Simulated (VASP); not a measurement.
C (graphite) is relaxed at rising pressure, each step from the one before. Symmetry mostly holds the structure type, and other phases were not tried. The k-mesh and the smearing are not the same at every pressure, and a change in them can leave a small step in the series.

```yaml
crystal:
  lattice:
    - [1.22289, -2.11811, 0.00000]
    - [1.22289, 2.11811, 0.00000]
    - [0.00000, 0.00000, 6.61794]
  atoms:
    - { symbol: C, position: [0.00000, 0.00000, 0.25000] }
    - { symbol: C, position: [0.00000, 0.00000, 0.75000] }
    - { symbol: C, position: [0.33333, 0.66667, 0.25000] }
    - { symbol: C, position: [0.66667, 0.33333, 0.75000] }
```

These are LDA (Ceperley-Alder, Perdew-Zunger), VASP's LDA PAW potentials (set 64) (plane waves; VASP) values and carry that method's errors. Numerical set-up: 620 eV cut-off, 10×10×4 Γ-centred mesh, Gaussian smearing of 0.050 eV (at 30 GPa: first-order Methfessel-Paxton smearing of 0.1 eV), potentials C. The table gives the mesh at each pressure.

```json
[
 {"P (GPa)": "0", "V (Å³/atom)": "8.57", "H − H(0) (eV/atom)": "0.000", "space group": "P6_3/mmc", "k-mesh": "10×10×4"},
 {"P (GPa)": "5", "V (Å³/atom)": "7.79", "H − H(0) (eV/atom)": "0.255", "space group": "P6_3/mmc", "k-mesh": "10×10×4"},
 {"P (GPa)": "10", "V (Å³/atom)": "7.42", "H − H(0) (eV/atom)": "0.493", "space group": "P6_3/mmc", "k-mesh": "10×10×4"},
 {"P (GPa)": "20", "V (Å³/atom)": "6.90", "H − H(0) (eV/atom)": "0.941", "space group": "P6_3/mmc", "k-mesh": "10×10×4"},
 {"P (GPa)": "30", "V (Å³/atom)": "6.56", "H − H(0) (eV/atom)": "1.358", "space group": "P6_3/mmc", "k-mesh": "14×14×6"},
 {"P (GPa)": "45", "V (Å³/atom)": "6.20", "H − H(0) (eV/atom)": "1.955", "space group": "P6_3/mmc", "k-mesh": "11×11×5"}
]
```

Pressures at which the relaxation failed are left out.
